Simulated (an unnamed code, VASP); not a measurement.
# Ta2BPSNO (Ta2NOS MXene under honeycomb BP, AB): VASP beside the unnamed code, part 2 of 2

Wanted: the spread between two codes on one cell, functional and k mesh. The cell is taken from a series of runs on this material, whose earlier steps may have relaxed, scaled, displaced or heated it; both programs get it as it stands.

VASP 6.6.1 and the unnamed code.

So far: The structure; the unnamed code: single point, PBE.

**3. VASP: single point, PBE**

Level of this step: PBE, zero-moment start; plane waves and PAW (S, Ta_pv, N, O, P, B) (VASP).

The same cell, functional, mesh and smearing now go to VASP, with its own data sets.

Lines of VASP's logs that name or quote its potential files are left out.

The input, INCAR:

```
SYSTEM = Ta2BPSNO
PREC = Accurate
ENCUT = 520
EDIFF = 1E-06
NELM = 200
ISMEAR = -1
SIGMA = 0.05
LREAL = .FALSE.
ALGO = Normal
GGA = PE
NBANDS = 34
ISPIN = 2
MAGMOM = 0 -0 0 -0 0 -0 0
LASPH = .TRUE.
LMAXMIX = 4
LORBIT = 11
LWAVE = .FALSE.
LCHARG = .FALSE.
ISIF = 2
LDIPOL = .TRUE.
IDIPOL = 3
DIPOL = 0.5 0.5 0.306
LVHAR = .TRUE.
GGA_COMPAT = .FALSE.
NELMDL = -8
KPAR = 2
```

The input, POSCAR:

```
Ta2BPSNO
1.0
    3.1953606426      0.0000000000      0.0000000000
   -1.5976803213      2.7672634908      0.0000000000
    0.0000000000      0.0000000000     40.9658518785
S Ta N O P B
1 2 1 1 1 1
Direct
    0.3333333333      0.6666666667      0.2023851981
    0.6666666667      0.3333333333      0.2419372539
    0.3333333333      0.6666666667      0.2991900985
    0.0000000000      0.0000000000      0.2721179496
    0.6666666667      0.3333333333      0.3247099650
    0.0000000000      0.0000000000      0.4028763644
    0.6666666667      0.3333333333      0.4028394206
```

The input, KPOINTS:

```
Automatic mesh
0
Gamma
12 12 1
0 0 0
```

The projector-augmented-wave data sets are S, Ta_pv, N, O, P and B (PBE family, release 64).

Started as:

```
mpirun -np 2 vasp_std
```

Numbers of over 12 decimals in the logs are rounded to 6 here.

Output:

```text
[banner, memory and clock lines left out]
running    2 mpi-ranks, on    1 nodes
 distrk:  each k-point on    1 cores,    2 groups
 distr:  one band on    1 cores,    1 groups

 POSCAR found type information on POSCAR S TaN O P B
 POSCAR found :  6 types and       7 ions
 LDA part: xc-table for (Slater+PW92), standard interpolation
 POSCAR, INCAR and KPOINTS ok, starting setup
 FFT: planning ... GRIDC
 FFT: planning ... GRID_SOFT
 FFT: planning ... GRID
 WAVECAR not read
 entering main loop
       N       E                     dE             d eps       ncg     rms          rms(c)
DAV:   1     0.366146983300E+03    0.36615E+03   -0.21484E+04  3080   0.108E+03
DAV:   2    -0.234269914534E+02   -0.38957E+03   -0.37355E+03  3516   0.260E+02
DAV:   3    -0.660445884128E+02   -0.42618E+02   -0.41878E+02  3252   0.855E+01
DAV:   4    -0.674723287785E+02   -0.14277E+01   -0.14166E+01  3452   0.170E+01
DAV:   5    -0.675100998111E+02   -0.37771E-01   -0.37680E-01  3568   0.259E+00
DAV:   6    -0.675112525781E+02   -0.11528E-02   -0.11519E-02  3664   0.454E-01
DAV:   7    -0.675112748964E+02   -0.22318E-04   -0.22311E-04  3600   0.623E-02
DAV:   8    -0.675112758309E+02   -0.93450E-06   -0.93449E-06  3648   0.120E-02    0.353E+01
DAV:   9    -0.608135746707E+02    0.66977E+01   -0.29897E+01  3088   0.300E+01    0.159E+01
DAV:  10    -0.618823543056E+02   -0.10688E+01   -0.12750E+01  3612   0.189E+01    0.885E+00
DAV:  11    -0.714043104175E+02   -0.95220E+01   -0.30967E+01  3768   0.278E+01    0.140E+01
DAV:  12    -0.603884007662E+02    0.11016E+02   -0.35407E+01  3650   0.229E+01    0.237E+00
DAV:  13    -0.603235321625E+02    0.64869E-01   -0.17916E+00  3258   0.550E+00    0.138E+00
DAV:  14    -0.602706199603E+02    0.52912E-01   -0.10750E-01  3334   0.163E+00    0.913E-01
[...]
DAV:  27    -0.601992425962E+02   -0.56983E-04   -0.56782E-05  2980   0.257E-02    0.513E-03
DAV:  28    -0.601992440405E+02   -0.14443E-05   -0.25793E-06  2976   0.799E-03    0.351E-03
DAV:  29    -0.601992818123E+02   -0.37772E-04   -0.25376E-06  2494   0.441E-03    0.266E-03
DAV:  30    -0.601993089843E+02   -0.27172E-04   -0.16842E-06  2576   0.458E-03    0.166E-03
DAV:  31    -0.601993154795E+02   -0.64952E-05   -0.32507E-07  2352   0.211E-03    0.138E-03
DAV:  32    -0.601993196923E+02   -0.42128E-05   -0.10037E-07  1888   0.162E-03    0.968E-04
DAV:  33    -0.601993323153E+02   -0.12623E-04   -0.98485E-07  2380   0.250E-03    0.720E-04
DAV:  34    -0.601993332798E+02   -0.96450E-06   -0.62767E-08  2104   0.107E-03
   1 F= -.60199333E+02 E0= -.60194023E+02  d E =-.106200E-01  mag=     0.0000
```

Parts of OUTCAR (step 3):

```text
ion  position               nearest neighbor table
   1  0.333  0.667  0.202-   2 2.46   2 2.46   2 2.46
   2  0.667  0.333  0.242-   4 2.22   4 2.22   4 2.22   1 2.46   1 2.46   1 2.46   3 2.98   3 2.98
                             3 2.98
   3  0.333  0.667  0.299-   5 2.12   5 2.12   5 2.12   4 2.15   4 2.15   4 2.15   2 2.98   2 2.98
                             2 2.98
   4  0.000  0.000  0.272-   3 2.15   3 2.15   3 2.15   2 2.22   2 2.22   2 2.22
   5  0.667  0.333  0.325-   3 2.12   3 2.12   3 2.12
   6  0.000  0.000  0.403-   7 1.84   7 1.84   7 1.84
   7  0.667  0.333  0.403-   6 1.84   6 1.84   6 1.84

  LATTYP: Found a hexagonal cell.
 ALAT       =     3.1953606426
 C/A-ratio  =    12.8204157404

 Subroutine GETGRP returns: Found  6 space group operations
 (whereof  6 operations were pure point group operations)

The static configuration has the point symmetry C_3v.

 Found     19 irreducible k-points:

   k-points           NKPTS =     19   k-points in BZ     NKDIM =     19   number of bands    NBANDS=     34

   dimension x,y,z NGX =    24 NGY =   24 NGZ =  320
   dimension x,y,z NGXF=    48 NGYF=   48 NGZF=  640

   ENCUT  =  520.0 eV  38.22 Ry    6.18 a.u.   5.94  5.94 76.17*2*pi/ulx,y,z

   NELECT =      47.0000    total number of electrons

 k-points in reciprocal lattice and weights: Automatic mesh
   0.00000000  0.00000000  0.00000000       0.007
   0.08333333  0.00000000  0.00000000       0.042
   0.16666667  0.00000000  0.00000000       0.042
   0.25000000  0.00000000  0.00000000       0.042
   0.33333333  0.00000000  0.00000000       0.042
   0.41666667  0.00000000  0.00000000       0.042
   0.50000000  0.00000000  0.00000000       0.021
   0.08333333  0.08333333  0.00000000       0.042
   0.16666667  0.08333333  0.00000000       0.083
[...]
0.33333333  0.25000000  0.00000000       0.083
   0.33333333  0.33333333  0.00000000       0.014

 dipolmoment           0.000000      0.000000      0.000065 electrons x Angstroem

 average (electrostatic) potential at core
       1 -93.8612       2 -45.8406       3 -46.7085       4 -72.8668       5 -78.7277
       6 -90.4775       7 -34.5632

 E-fermi :  -2.0207

 spin component 1
 k-point     1 :       0.0000    0.0000    0.0000
  band No.  band energies     occupation
    ...
     21      -3.7301      1.00000
     22      -3.7301      1.00000
     23      -3.2395      1.00000
     24      -3.2395      1.00000
     25      -2.6858      1.00000
     26      -1.1151      0.00000
     27      -0.6518      0.00000
     28      -0.6518      0.00000
     29       0.9842      0.00000
     30       0.9842      0.00000
    ...

 k-point     2 :       0.0833    0.0000    0.0000
  band No.  band energies     occupation
    ...
     21      -4.0433      1.00000
     22      -3.9815      1.00000
     23      -3.2423      1.00000
     24      -2.8141      1.00000
     25      -2.4234      0.99968
     26      -1.0323      0.00000
     27      -0.5640      0.00000
     28      -0.4943      0.00000
     29       0.7859      0.00000
     30       1.0301      0.00000
    ...

 k-point     3 :       0.1667    0.0000    0.0000
  band No.  band energies     occupation
    ...
     20      -4.7533      1.00000
     21      -4.4616      1.00000
     22      -4.2961      1.00000
     23      -3.6832      1.00000
     24      -2.2767      0.99406
     25      -1.9446      0.17927
     26      -0.8852      0.00000
     27      -0.1998      0.00000
     28      -0.0862      0.00000
     29       0.7606      0.00000
    ...

 k-point     4 :       0.2500    0.0000    0.0000
  band No.  band energies     occupation
    ...
     19      -5.3888      1.00000
     20      -5.1530      1.00000
     21      -4.9845      1.00000
     22      -4.4065      1.00000
     23      -4.0888      1.00000
     24      -1.7506      0.00449
     25      -1.5407      0.00007
     26      -0.8116      0.00000
     27       0.3385      0.00000
     28       0.3746      0.00000
    ...

 k-point     5 :       0.3333    0.0000    0.0000
  band No.  band energies     occupation
    ...
     19      -5.5630      1.00000
     20      -5.4157      1.00000
     21      -4.6208      1.00000
     22      -4.4684      1.00000
     23      -4.2790      1.00000
     24      -1.1682      0.00000
     25      -1.1308      0.00000
     26      -0.8145      0.00000
     27       0.6010      0.00000
     28       0.7523      0.00000
    ...

 k-point     6 :       0.4167    0.0000    0.0000
  band No.  band energies     occupation
    ...
     19      -5.6917      1.00000
     20      -5.5805      1.00000
     21      -4.5810      1.00000
     22      -4.5029      1.00000
     23      -3.6345      1.00000
     24      -1.0286      0.00000
     25      -0.7087      0.00000
     26      -0.5684      0.00000
     27       0.0459      0.00000
     28       0.8374      0.00000
    ...

  Total        2.2056306      2.2056306      1.4881835     -0.0000000     -0.0000000     -0.0000000
  in kB        9.7555324      9.7555324      6.5822546     -0.0000000     -0.0000000     -0.0000000
  external PRESSURE =       8.6977731 kB  Pullay stress =       0.0000000 kB

  energy-cutoff  :      520.00
  volume of cell :      362.24
      direct lattice vectors                 reciprocal lattice vectors
     3.195360643  0.000000000  0.000000000     0.312953720  0.180683915  0.000000000
    -1.597680321  2.767263491  0.000000000     0.000000000  0.361367829  0.000000000
     0.000000000  0.000000000 40.965851878     0.000000000  0.000000000  0.024410575

 POSITION                                       TOTAL-FORCE (eV/Angst)
 -----------------------------------------------------------------------------------
     -0.00000      1.84484      8.29088         0.000000     -0.000000     -0.144693
      1.59768      0.92242      9.91117        -0.000000      0.000000     -0.105153
     -0.00000      1.84484     12.25658         0.000000     -0.000000      0.021093
      0.00000      0.00000     11.14754         0.000000      0.000000      0.006257
      1.59768      0.92242     13.30202        -0.000000     -0.000000      0.064643
      0.00000      0.00000     16.50417        -0.000000     -0.000000      0.107445
      1.59768      0.92242     16.50266         0.000000     -0.000000      0.050407
 -----------------------------------------------------------------------------------
    total drift:                               -0.000000     -0.000000      0.000155

  FREE ENERGIE OF THE ION-ELECTRON SYSTEM (eV)
  ---------------------------------------------------
  free  energy   TOTEN  =       -60.1993332798 eV

  energy  without entropy=      -60.1887132518  energy(sigma->0) =      -60.19402327

 vacuum level on the upper side and lower side of the slab         2.995         2.994

 total charge
# of ion       s       p       d       tot
------------------------------------------
    1        1.357   2.400   0.000   3.757
    2        0.293   6.223   2.424   8.940
    3        0.289   6.243   2.300   8.833
    4        1.241   2.531   0.000   3.772
    5        1.566   3.455   0.000   5.020
    6        0.992   1.636   0.000   2.628
    7        0.703   1.263   0.000   1.966
--------------------------------------------------
tot          6.440  23.751   4.725  34.916

 magnetization (x)
# of ion       s       p       d       tot
------------------------------------------
    1       -0.000  -0.000   0.000  -0.000
    2       -0.000  -0.000  -0.000  -0.000
    3        0.000  -0.000  -0.000  -0.000
    4        0.000   0.000   0.000   0.000
    5        0.000  -0.000   0.000  -0.000
    6        0.000  -0.000   0.000  -0.000
    7        0.000   0.000   0.000   0.000
--------------------------------------------------
tot          0.000  -0.000  -0.000  -0.000

[... 1 further part left out ...]
```

This run allows spin, but its moments start at zero, where symmetry between the spins tends to hold them. Its electron count is odd, so without a moment it is a metal by construction.

**4. Side by side**

Known differences besides the potentials themselves: the data sets hold 51 valence electrons in the unnamed code (on its default PAW (the set named soft_2) files) and 47 in VASP; the cutoff is 420 eV in the unnamed code and 520 eV in VASP. Total energies have different zeros and are not compared.

The two programs side by side:

| quantity | unnamed code | VASP | difference |
| --- | --- | --- | --- |
| work function, lower of the two faces (eV) | 4.99 | 5.01 | -0.02 |
| work function, higher of the two faces (eV) | 5.04 | 5.02 | +0.02 |

Forces (eV/Å; atoms numbered as in POSCAR):

| atom | unnamed code x, y, z | VASP x, y, z |
| --- | --- | --- |
| S1 | 0.000, 0.000, -0.138 | 0.000, 0.000, -0.145 |
| Ta2 | 0.000, 0.000, -0.068 | 0.000, 0.000, -0.105 |
| Ta3 | 0.000, 0.000, 0.018 | 0.000, 0.000, 0.021 |
| N4 | 0.000, 0.000, 0.012 | 0.000, 0.000, 0.006 |
| O5 | 0.000, 0.000, 0.018 | 0.000, 0.000, 0.065 |
| P6 | 0.000, 0.000, 0.107 | 0.000, 0.000, 0.107 |
| B7 | 0.000, 0.000, 0.051 | 0.000, 0.000, 0.050 |

The forces differ by 13 meV/Å r.m.s., which is 27.0 % of the r.m.s. force of 0.049 eV/Å (both taken over all components). Where the cell holds vacuum, a pressure given here is an average over it and none of the material.

**5. Summary of results**

```yaml
r_m_s_force_difference_single_point_pbe: 13 meV/Å
```

In words: The r.m.s. force difference is 13 meV/Å (single point, PBE), beyond the 12 meV/Å picked in this series as the mark of a large difference. The data sets hold unlike numbers of valence electrons (51 in the unnamed code and 47 in VASP), so part of the differences may come from the potentials. What causes the difference of the single point, PBE pair stays open here. How closely two codes agree says nothing of how well the functional describes the real material.

[Lines on the potential files, build, host, timing and source positions are cut from VASP's logs without a mark.]

[Logs are printed without paths, hosts, clocks, repeated set-up lines and the standing remarks that a program may print on its own settings, such as how far it seeks lower states.]

[Hosts, paths, dates, database ids (printed as entryN), source tags and the programs' standing remarks are cut or masked in the printed files.]

[VASP runs that did not converge can be left out without a line of their own.]
